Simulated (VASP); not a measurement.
A convergence study with VASP on Si (diamond): a few settings are varied, all else stays as given below, so the limit is that of these other settings. The cell's lengths are 1 % over those of the tabulated start and one atom is moved, so it is off equilibrium.

```
CELL_PARAMETERS angstrom
      0.00000     2.74266     2.74266
      2.74266     0.00000     2.74266
      2.74266     2.74266     0.00000
ATOMIC_POSITIONS crystal
  Si 0.00000 0.00000 0.00000
  Si 0.23895 0.26105 0.26105
```

Computed with PBEsol GGA, VASP's PBE PAW potentials (set 64) (plane waves; VASP). The last row used: LREAL = Auto, 600 eV cut-off, 7×7×7 Γ-centred mesh, Gaussian smearing of 0.050 eV, potentials Si.

Gaps are read on the run's mesh, which can miss a band edge.

| setting | E (eV/atom) | pressure (GPa) | largest force (eV/Å) | gap on the mesh (eV) | plane waves |
|---|---|---|---|---|---|
| ENCUT = 300, LREAL = .FALSE., PREC = Normal | -5.7233 | -2.38 | 0.768 | 0.182 | 531 |
| ENCUT = 400, LREAL = .FALSE., PREC = Normal | -5.7259 | -2.28 | 0.766 | 0.180 | 760 |
| ENCUT = 500, LREAL = .FALSE., PREC = Normal | -5.7258 | -2.28 | 0.766 | 0.180 | 1067 |
| ENCUT = 600, LREAL = .FALSE., PREC = Normal | -5.7257 | -2.27 | 0.766 | 0.180 | 1411 |
| ENCUT = 300, LREAL = .FALSE., PREC = Accurate | -5.7233 | -2.38 | 0.768 | 0.182 | 531 |
| ENCUT = 400, LREAL = .FALSE., PREC = Accurate | -5.7259 | -2.28 | 0.766 | 0.180 | 760 |
| ENCUT = 500, LREAL = .FALSE., PREC = Accurate | -5.7258 | -2.28 | 0.766 | 0.180 | 1067 |
| ENCUT = 600, LREAL = .FALSE., PREC = Accurate | -5.7257 | -2.27 | 0.766 | 0.180 | 1411 |
| ENCUT = 300, LREAL = Auto, PREC = Normal | -5.7247 | -2.46 | 0.768 | 0.183 | 531 |
| ENCUT = 400, LREAL = Auto, PREC = Normal | -5.7264 | -2.33 | 0.766 | 0.180 | 760 |
| ENCUT = 500, LREAL = Auto, PREC = Normal | -5.7263 | -2.23 | 0.770 | 0.179 | 1067 |
| ENCUT = 600, LREAL = Auto, PREC = Normal | -5.7259 | -2.40 | 0.750 | 0.179 | 1411 |
| ENCUT = 300, LREAL = Auto, PREC = Accurate | -5.7236 | -2.39 | 0.767 | 0.182 | 531 |
| ENCUT = 400, LREAL = Auto, PREC = Accurate | -5.7264 | -2.27 | 0.766 | 0.180 | 760 |
| ENCUT = 500, LREAL = Auto, PREC = Accurate | -5.7262 | -2.31 | 0.765 | 0.179 | 1067 |
| ENCUT = 600, LREAL = Auto, PREC = Accurate | -5.7260 | -2.25 | 0.767 | 0.179 | 1411 |

With LREAL = Auto the pressure scatters from cut-off to cut-off instead of settling as it does with LREAL = .FALSE.

Left out are rungs that failed or repeat a setting and relaxations that didn't move; long series are thinned to 24 rows.

The compound is Si in the diamond structure. The cell was not relaxed at this level, it is distorted from the ideal structure.
